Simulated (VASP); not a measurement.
# AlCl: screened Coulomb integrals of an active space by constrained RPA, by bond length

AlCl, molecule in box, 2 atoms in the cell. PBE, constrained RPA for the effective Coulomb interaction; PAW potentials Al_GW, Cl_GW (PBE set).

| Bond length | Empty bands asked for | Screened Coulomb integral, mean over all pairs of target states (eV) | Bare Coulomb integral, mean over all pairs (eV) | Time (s) |
|---|---|---|---|---|
| 1.917 Å, 0.90 times the bond of the free molecule (measured, or relaxed with PBE0-D4) | 191 | 6.72 | 8.05 | 38 |
| 2.024 Å, 0.95 times the bond of the free molecule (measured, or relaxed with PBE0-D4) | 193 | 6.72 | 8.05 | 38 |
| 2.130 Å, 1.00 times the bond of the free molecule (measured, or relaxed with PBE0-D4) | 195 | 6.71 | 8.03 | 46 |
| 2.237 Å, 1.05 times the bond of the free molecule (measured, or relaxed with PBE0-D4) | 197 | 6.67 | 7.99 | 51 |
| 2.343 Å, 1.10 times the bond of the free molecule (measured, or relaxed with PBE0-D4) | 199 | 6.62 | 7.91 | 41 |
| 2.556 Å, 1.20 times the bond of the free molecule (measured, or relaxed with PBE0-D4) | 203 | 6.45 | 7.71 | 46 |

Limits: bands 6 and 7 have equal energies, and equal levels are mixed arbitrarily, so single integrals with them aren't fixed.

## Input of the first row

INCAR.step1:
```
SYSTEM = AlCl
ENCUT = 350 ; PREC = Accurate
ISMEAR = -1 ; SIGMA = 0.02
LASPH = .True. ; EDIFF = 1E-7
GGA = PE ; ALGO = Normal
NELM = 150 ; LWAVE = .True.
LCHARG = .False.
```

INCAR.step2, as INCAR.step1 but for:
```
- NELM = 150
+ NELM = 40
+ NELMIN = 12
+ NBANDS = 196
+ LOPTICS = .True.
```

INCAR.step3:
```
SYSTEM = AlCl
ENCUT = 350 ; PREC = Accurate
ISMEAR = -1 ; SIGMA = 0.02
LASPH = .True. ; GGA = PE
ALGO = CRPA ; NBANDS = 196
ENCUTGW = 80 ; PRECFOCK = Fast
LOCALIZED_BASIS = BLOCH ; LWAVE = .False.
LCHARG = .False. ; NCRPA_BANDS = 5 6 7
NTARGET_STATES = 5 6 7
```

KPOINTS:
```
k-points
0
Gamma
  1 1 1
```

POSCAR:
```
AlCl
1.0
    8.0000000000      0.0000000000      0.0000000000
    0.0000000000      8.0000000000      0.0000000000
    0.0000000000      0.0000000000      9.9200000000
Al Cl
1 1
Direct
    0.5000000000      0.5000000000      0.4033718900
    0.5000000000      0.5000000000      0.5966281100
```

Commands (each step's output is kept before the next begins):
```
cat potpaw_PBE.64/Al_GW/POTCAR potpaw_PBE.64/Cl_GW/POTCAR > POTCAR
cp INCAR.step1 INCAR
mpirun -np 4 vasp_std > vasp.out
cp INCAR.step2 INCAR
mpirun -np 4 vasp_std > vasp.out
cp INCAR.step3 INCAR
mpirun -np 4 vasp_std > vasp.out
```

VASP 6.6.1 took 38 s on 4 cores (Intel Xeon Platinum 8259CL @ 2.50GHz (Skylake/Cascade Lake)), a shared host.
